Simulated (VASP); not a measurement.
All values below come from PBE GGA + U (Dudarev), VASP's PBE PAW potentials (set 64) (plane waves; VASP).

A VASP calculation is set up with these files.

File KPOINTS:
```
Automatic mesh
0
Gamma
  8 8 8
```

### POSCAR
```
CoO
4.34520
  1.0000000000   0.5000000000   0.5000000000
  0.5000000000   1.0000000000   0.5000000000
  0.5000000000   0.5000000000   1.0000000000
Co O
2 2
Direct
  0.0000000000   0.0000000000   0.0000000000
  0.5000000000   0.5000000000   0.5000000000
  0.2500000000   0.2500000000   0.2500000000
  0.7500000000   0.7500000000   0.7500000000
```

INCAR:
```
! general
SYSTEM   =CoO
PREC     =Accurate
ENCUT    =520
LREAL    =.False.
LASPH    =.True.

! electronic loop
EDIFF    =1E-6
NELM     =100
ALGO     =Normal
LMAXMIX  =4

! smearing
ISMEAR   =0
SIGMA    =0.05

! functional
GGA      =PE

! spin
ISPIN    =2
MAGMOM   =3.0 -3.0 0.0 0.0

! DFT+U
LDAU     =.True.
LDAUTYPE =2
LDAUL    =2 -1
LDAUU    =6.0 0
LDAUJ    =0 0
LDAUPRINT=1

! ions
ISIF     =2

! output
LWAVE    =.False.
LCHARG   =.False.
LORBIT   =10
```

POTCAR, in this order: Co O (PBE.64 set). Program: vasp_std.

The run wrote:

**OUTCAR**
```
 ion  position               nearest neighbor table
   1  0.000  0.000  0.000-   4 2.17   4 2.17   4 2.17   3 2.17   3 2.17   3 2.17   2 3.07   2 3.07
                             2 3.07   2 3.07   2 3.07   2 3.07
   2  0.500  0.500  0.500-   3 2.17   3 2.17   3 2.17   4 2.17   4 2.17   4 2.17   1 3.07   1 3.07
                             1 3.07   1 3.07   1 3.07   1 3.07
   3  0.250  0.250  0.250-   1 2.17   1 2.17   1 2.17   2 2.17   2 2.17   2 2.17
   4  0.750  0.750  0.750-   2 2.17   2 2.17   2 2.17   1 2.17   1 2.17   1 2.17
  LATTYP: Found a trigonal (rhomboedric) cell.
 ALAT       =     5.3217614152
 COS(alpha) =     0.8333333333
 Subroutine PRICEL returns following result:
  LATTYP: Found a face centered cubic cell.
 ALAT       =     4.3452000000
 Subroutine GETGRP returns: Found 12 space group operations
The static configuration has the point symmetry D_3d.
The dynamic configuration has the point symmetry D_3d.
The overall configuration has the point symmetry D_3d.
 Subroutine INISYM returns: Found 12 space group operations
 Subroutine IBZKPT returns following result:
 Found     65 irreducible k-points:

 Following reciprocal coordinates:
            Coordinates               Weight
  0.000000  0.000000  0.000000      1.000000
  0.125000  0.000000  0.000000      6.000000
  0.250000  0.000000  0.000000      6.000000
  0.375000 -0.000000 -0.000000      6.000000
  0.500000  0.000000  0.000000      3.000000
  0.125000  0.125000 -0.000000      6.000000
  0.250000  0.125000  0.000000     12.000000
  0.375000  0.125000 -0.000000     12.000000
  0.500000  0.125000  0.000000     12.000000
 -0.375000  0.125000  0.000000     12.000000
 -0.250000  0.125000 -0.000000     12.000000
 -0.125000  0.125000  0.000000      6.000000
  0.250000  0.250000 -0.000000      6.000000
  0.375000  0.250000  0.000000     12.000000
  0.500000  0.250000  0.000000     12.000000
 -0.375000  0.250000  0.000000     12.000000
 -0.250000  0.250000  0.000000      6.000000
...
```

**OSZICAR**
```
       N       E                     dE             d eps       ncg     rms          rms(c)
DAV:   1     0.257955118935E+03    0.25796E+03   -0.14745E+04  4956   0.192E+03
DAV:   2     0.139589411904E+02   -0.24400E+03   -0.23053E+03  5107   0.388E+02
DAV:   3    -0.215531440938E+02   -0.35512E+02   -0.34135E+02  5836   0.169E+02
DAV:   4    -0.230869327088E+02   -0.15338E+01   -0.14856E+01  5850   0.364E+01
DAV:   5    -0.231403851255E+02   -0.53452E-01   -0.53183E-01  6572   0.612E+00    0.213E+01
DAV:   6    -0.203775149895E+02    0.27629E+01   -0.60819E+01  7940   0.143E+02    0.277E+01
DAV:   7    -0.196004566842E+02    0.77706E+00   -0.20557E+01  6056   0.785E+01    0.110E+01
DAV:   8    -0.202458934590E+02   -0.64544E+00   -0.37525E+00  6834   0.265E+01    0.731E+00
DAV:   9    -0.202400026310E+02    0.58908E-02   -0.13110E+00  8630   0.272E+01    0.223E+00
DAV:  10    -0.205307781308E+02   -0.29078E+00   -0.37346E-01  7423   0.202E+01    0.110E+00
DAV:  11    -0.205415280794E+02   -0.10750E-01   -0.14390E-01  7583   0.689E+00    0.388E-01
DAV:  12    -0.205502832564E+02   -0.87552E-02   -0.17743E-02  6860   0.170E+00    0.284E-01
DAV:  13    -0.205561438540E+02   -0.58606E-02   -0.37713E-03  8292   0.995E-01    0.214E-01
DAV:  14    -0.205638753363E+02   -0.77315E-02   -0.13685E-02  8867   0.220E+00    0.155E-01
DAV:  15    -0.205649634220E+02   -0.10881E-02   -0.28279E-03  6699   0.589E-01    0.106E-01
DAV:  16    -0.205662783624E+02   -0.13149E-02   -0.42189E-03  7666   0.104E+00    0.724E-02
DAV:  17    -0.205662972656E+02   -0.18903E-04   -0.47484E-04  5954   0.219E-01    0.453E-02
DAV:  18    -0.205663866024E+02   -0.89337E-04   -0.30099E-04  7416   0.379E-01    0.238E-02
DAV:  19    -0.205663947891E+02   -0.81867E-05   -0.78478E-05  7088   0.115E-01    0.783E-03
DAV:  20    -0.205663987717E+02   -0.39826E-05   -0.19533E-05  6647   0.493E-02    0.820E-03
DAV:  21    -0.205663989343E+02   -0.16259E-06   -0.28076E-06  2987   0.420E-02
   1 F= -.20566399E+02 E0= -.20560605E+02  d E =-.115870E-01  mag=     0.0000
```

### OUTCAR
```
------------------------ aborting loop because EDIFF is reached ----------------------------------------
  FORCE on cell =-STRESS in cart. coord.  units (eV):
  Direction    XX          YY          ZZ          XY          YZ          ZX
  --------------------------------------------------------------------------------------
  Total       -2.5219917     -2.5219917     -2.5219917      0.5586938      0.5586938      0.5586938
  in kB      -98.5042376    -98.5042376    -98.5042376     21.8215276     21.8215276     21.8215276
  external PRESSURE =     -98.5042376 kB  Pullay stress =       0.0000000 kB
  volume of cell :       41.02
      direct lattice vectors                 reciprocal lattice vectors
     4.345200000  2.172600000  2.172600000     0.345208506 -0.115069502 -0.115069502
     2.172600000  4.345200000  2.172600000    -0.115069502  0.345208506 -0.115069502
     2.172600000  2.172600000  4.345200000    -0.115069502 -0.115069502  0.345208506
 POSITION                                       TOTAL-FORCE (eV/Angst)
 -----------------------------------------------------------------------------------
      0.00000      0.00000      0.00000         0.000000      0.000000     -0.000000
      4.34520      4.34520      4.34520        -0.000000      0.000000     -0.000000
      2.17260      2.17260      2.17260         0.000000     -0.000000      0.000000
      6.51780      6.51780      6.51780        -0.000000     -0.000000      0.000000
 -----------------------------------------------------------------------------------
    total drift:                                0.000000     -0.000000     -0.000000
  FREE ENERGIE OF THE ION-ELECTRON SYSTEM (eV)
  ---------------------------------------------------
  free  energy   TOTEN  =       -20.5663989343 eV

  energy  without entropy=      -20.5548118948  energy(sigma->0) =      -20.56060541

 total charge

# of ion       s       p       d       tot
------------------------------------------
    1        0.289   0.329   7.104   7.722
    2        0.289   0.329   7.104   7.722
    3        1.552   3.430   0.000   4.982
    4        1.552   3.430   0.000   4.982
--------------------------------------------------
tot          3.683   7.518  14.208  25.409

 magnetization (x)

# of ion       s       p       d       tot
------------------------------------------
    1        0.009   0.005   2.776   2.790
    2       -0.009  -0.005  -2.776  -2.790
    3        0.000   0.000   0.000   0.000
    4        0.000   0.000   0.000   0.000
--------------------------------------------------
tot          0.000   0.000   0.000   0.000
```
(Selected blocks of OUTCAR.)

The compound is CoO in the rock salt, AFM-II order structure. The cell was not relaxed at this level. The run is one of a series of settings (LDAU = .TRUE., LDAUJ = 0 0, LDAUL = 2 -1, LDAUTYPE = 2, LDAUU = 6.0 0 against the base run), some of them coarse on purpose. This run ended gapless, with partly filled bands at the Fermi level, whereas real CoO is an insulator. Such a solution with U can be a metastable orbital state, so its energy, stress and moments may not be those of the ground state.
